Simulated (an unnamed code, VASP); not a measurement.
# One calculation of Al3Sb2P, two programs

```
Al Sb P
1.0
     6.37557    0.00000    0.00000
    -3.18778    5.52140    0.00000
     0.00000    0.00000    3.33680
Al Sb P
3 2 1
Direct
  0.50000 0.00000 0.50000
  0.50000 0.50000 0.50000
  0.00000 0.50000 0.50000
  0.33333 0.66667 0.00000
  0.66667 0.33333 0.00000
  0.00000 0.00000 0.00000
```

Change from the starting cell: species swapped into the EuB2Rh3 type (P6/mmm, No. 191).

Alike in both runs: task relaxation of cell and atoms; functional PBE; k mesh 3 × 3 × 6; occupations gaussian, width 0.1 eV; no spin polarisation.

```csv
,VASP,unnamed code
version,VASP 6.6.1,unnamed code
potentials or method,"VASP PAW PBE potentials, release 64 (Al, Sb, P)","scalar-relativistic, plane waves, PAW"
plane-wave cutoff (eV),600,420
valence electrons in the cell,24,44
```

The unnamed code gave:

* gap on the k mesh at the Fermi level, each at its own relaxed structure (eV): none
* relaxed volume (Å³/atom): 26.01
* relaxed cell length with the largest relative difference (Å): 6.808
* energy change over the relaxation (meV/atom): -533

**Question.** What did VASP give for the same quantities?

**Answer.** gap on the k mesh at the Fermi level, each at its own relaxed structure (eV): none; relaxed volume (Å³/atom): 26.12; relaxed cell length with the largest relative difference (Å): 6.820; energy change over the relaxation (meV/atom): -551.

A gap of «none» marks a metal or a gap that the smearing closes. The two sets of potentials don't hold the same shells in valence.

Caveats: the k mesh is coarse (spacing up to 0.38 Å⁻¹), so the values aren't converged; the volume moved by over 15 % (VASP). The runs have no spin-orbit coupling, so splittings on Sb are missing.

Time and hardware:

|  | VASP | unnamed code |
| --- | --- | --- |
| wall time | not given | 53 s |
| run on | 1 core | 1 thread |
| processor | Intel Xeon 6975P-C (Granite Rapids) | AMD EPYC (Zen 3) |
| launch command | `mpirun -np 1 vasp_std > vasp.out` | `dft run input.yaml --threads 1 --pin off --max-ram 2560MiB --backend cpu --events-out ev --progress --plain --runs-dir out` |

Each run was timed once on a shared host, so it is rough. The unnamed code's time covers its whole relaxation, of 8 steps. The unnamed code was a development build.
